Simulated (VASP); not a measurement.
O vacancy in a 90-atom supercell of La2O3 (space group P-3m1). The crystal has two inequivalent oxygen sites; the vacancy sits on one of them, and the other can give different energies and levels. Calculation: HSE06 screened hybrid, VASP's PBE PAW potentials (set 64) (plane waves; VASP 6.6.1). Settings: PREC = Normal, LREAL = Auto, EDIFF = 1E-5, 400 eV cut-off, 1×1×1 Γ-centred mesh, Gaussian smearing of 0.050 eV, potentials La O.

The supercell is sampled at Γ alone, which is coarse: total energies, pressure and levels can be off, energies of defects by several tenths of an eV.

The cell is small, and no image-charge or alignment corrections are applied, so charged states are rough. Cells without a magnetic element ran without spin where the electron count is even or the host is a metal, so triplet states are missed. The geometries are those relaxed with PBE.

| charge q | E(defect, q) − E(host) (eV) |
|---|---|
| +2 | -4.352 |
| +1 | 4.443 |
| 0 | 13.770 |

In the host supercell the valence-band maximum lies at 4.833 eV and the gap is 5.37 eV.

With the O₂ molecule as reservoir (μ(O) = -7.001 eV), the formation energy of the neutral defect is E_f = 13.770 + (-7.001) = 6.77 eV.

Question: Which of these charge states are stable as the Fermi level moves from the valence to the conduction band, and where are the transition levels above the valence-band maximum?

Answer: With E_f(q) = E(q) − E(host) + q(E_VBM + E_F) + const, the lowest state runs +2 → +1 → 0, with ε(+2/+1) = 3.96 eV, ε(+1/0) = 4.49 eV. Negative states are not part of this set.

Runs of the series that failed, ran out of time, didn't relax or are held back are left out.

The cell's shape comes from a PBE relaxation. The +1 cell ran spin-polarised with one unpaired electron; the neutral and +2 cells ran without spin.
